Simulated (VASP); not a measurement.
Data:

```yaml
crystal:
  lattice:
    - [2.87488, 0.00000, 0.00000]
    - [0.00000, 4.69467, 0.00000]
    - [0.00000, 0.00000, 24.57586]
  atoms:
    - { symbol: Ta, position: [0.43933, 0.50000, 0.34117] }
    - { symbol: Ta, position: [0.86144, 0.00000, 0.38771] }
    - { symbol: Ta, position: [0.15704, 0.50000, 0.44515] }
    - { symbol: Ta, position: [0.50000, 0.00000, 0.50000] }
    - { symbol: Ta, position: [0.84296, 0.50000, 0.55485] }
    - { symbol: Ta, position: [0.13856, 0.00000, 0.61229] }
    - { symbol: Ta, position: [0.56067, 0.50000, 0.65883] }
```

Calculation: PBE GGA, VASP's PBE PAW potentials (set 64) (plane waves; VASP). Settings: PREC = Normal, 400 eV cut-off, 10×6×1 Γ-centred mesh, first-order Methfessel-Paxton smearing of 0.10 eV, potentials Ta_pv.

Unless said otherwise, spin-orbit coupling is left out, though it shifts the bands of the heavy elements here.

Estimate the energy per atom (σ→0), band gap (on the k-mesh) with the smallest direct gap where there is one.

```json
{
  "band gap (on the k-mesh)": "none (metal, semimetal or under 0.01 eV)",
  "energy per atom (σ→0)": "-11.156 eV/atom"
}
```

The absolute energy has meaning only against runs of the same code, potentials and settings.

The cell is a thin slab with vacuum, built from Ta (bcc): (211) face.
